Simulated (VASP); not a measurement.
Here is the system:

```xyz
2
Lattice="0.0000 2.7314 2.7314 2.7314 0.0000 2.7314 2.7314 2.7314 0.0000" Properties=species:S:1:pos:R:3 pbc="T T T"
K      0.0000     0.0000     0.0000
H      2.7314     2.7314     2.7314
```

All values below come from LDA (Ceperley-Alder, Perdew-Zunger), VASP's LDA PAW potentials (set 64) (plane waves; VASP). Settings: 400 eV cut-off, Gaussian smearing of 0.050 eV, potentials K_sv H.

Give the energies of bands 5 to 8 at the high-symmetry points, in eV from the valence-band maximum.

| band | Γ | X | U | L | W |
|---|---|---|---|---|---|
| 5 | -2.33 | -0.67 | -0.34 | 0.00 | -0.30 |
| 6 | 7.52 | 4.99 | 4.71 | 3.03 | 5.11 |
| 7 | 7.52 | 5.37 | 5.24 | 6.92 | 5.11 |
| 8 | 7.52 | 9.94 | 8.23 | 6.92 | 6.98 |

The gap is direct, 3.03 eV, from the valence maximum at L to the conduction minimum at L.

The structure comes from a computed database's KH entry (Fm-3m); how it stands against other phases isn't given here. It was relaxed first, which changed the volume by -11 %.
